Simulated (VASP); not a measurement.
Runs of VASP 6.6.1 on PbSeS. The cell holds a slab with vacuum, 3 atoms: a = 3.885 Å, b = 3.885 Å, c = 32.000 Å, α = 90.00°, β = 90.00°, γ = 120.00°. The cell was built by a generator and needn't be a form met in nature.

```tsv
cell	k mesh	smearing	gap on the mesh (eV)	largest force (eV/Å)
P3m1, 139.4 Å³/atom	6 × 6 × 1	gaussian 0.1 eV	0.20	0.01
P3m1, 114.04 Å³/atom	6 × 6 × 1	gaussian 0.1 eV	0.50	4.57
P3m1, 139.26 Å³/atom	12 × 12 × 1	gaussian 0.01 eV	0.20	0.01
P3m1, 139.4 Å³/atom	12 × 12 × 1	gaussian 0.01 eV	(a)	0.01
```

Alike in all rows: task single point; level PBE+D3(BJ); potentials or basis VASP PAW PBE potentials, release 64 (Pb_d, S, Se); no spin polarisation; cutoff (eV) 520.

Q: Fill in the values left out.

A: (a) 0.19.

Caveats: spin-orbit coupling is left out, which as a rule narrows the gap of such compounds by several tenths of an eV.

A k mesh can miss the band edges, and the runs leave out spin-orbit coupling on Pb, Se.

Time and hardware: 4 timed runs behind this (PBE+D3(BJ) single point; inputs of 3 atoms) took 52 s to 2.6 min of wall time each, on one MPI rank of Intel Xeon 6975P-C (Granite Rapids). Launch command: `mpirun -np 1 vasp_std > vasp.out`. The hosts were shared with other jobs.
